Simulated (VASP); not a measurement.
Input:

```xyz
16
Lattice="3.5577 0.0000 0.0000 0.0000 2.2668 0.0000 0.0000 0.0000 30.5534" Properties=species:S:1:pos:R:3 pbc="T T T"
Be     0.8894     1.1334     8.7329
Be     2.6683     0.0000     8.0785
Be     0.8894     0.0000    10.6960
Be     2.6683     1.1334    10.0416
Be     0.8894     1.1334    12.6592
Be     2.6683     0.0000    12.0048
Be     0.8894     0.0000    14.6223
Be     2.6683     1.1334    13.9679
Be     0.8894     1.1334    16.5855
Be     2.6683     0.0000    15.9311
Be     0.8894     0.0000    18.5486
Be     2.6683     1.1334    17.8942
Be     0.8894     1.1334    20.5117
Be     2.6683     0.0000    19.8574
Be     0.8894     0.0000    22.4749
Be     2.6683     1.1334    21.8205
```

Computed with PBE GGA, VASP's PBE PAW potentials (set 64) (plane waves; VASP). Numerical set-up: PREC = Normal, EDIFF = 1E-5, 400 eV cut-off, 8×12×1 Γ-centred mesh, first-order Methfessel-Paxton smearing of 0.10 eV, potentials Be.

Task: The ions are relaxed. Predict the relaxed structure.

Result: 
```xyz
16
Lattice="3.5577 0.0000 0.0000 0.0000 2.2668 0.0000 0.0000 0.0000 30.5534" Properties=species:S:1:pos:R:3 pbc="T T T"
Be     0.8894     1.1334     8.6912
Be     2.6683     0.0000     8.2067
Be     0.8894     0.0000    10.6333
Be     2.6683     1.1334    10.0861
Be     0.8894     1.1334    12.6176
Be     2.6683     0.0000    12.0128
Be     0.8894     0.0000    14.6193
Be     2.6683     1.1334    13.9535
Be     0.8894     1.1334    16.5999
Be     2.6683     0.0000    15.9341
Be     0.8894     0.0000    18.5406
Be     2.6683     1.1334    17.9358
Be     0.8894     1.1334    20.4673
Be     2.6683     0.0000    19.9201
Be     0.8894     2.2668    22.3467
Be     2.6683     1.1334    21.8622
```

Task: How much energy does the relaxation gain?

Result: The energy (σ→0) changes by -5.5 meV/atom, in 9 ionic steps.

The cell is a thin slab with vacuum, built from Be (hcp): (100) face.
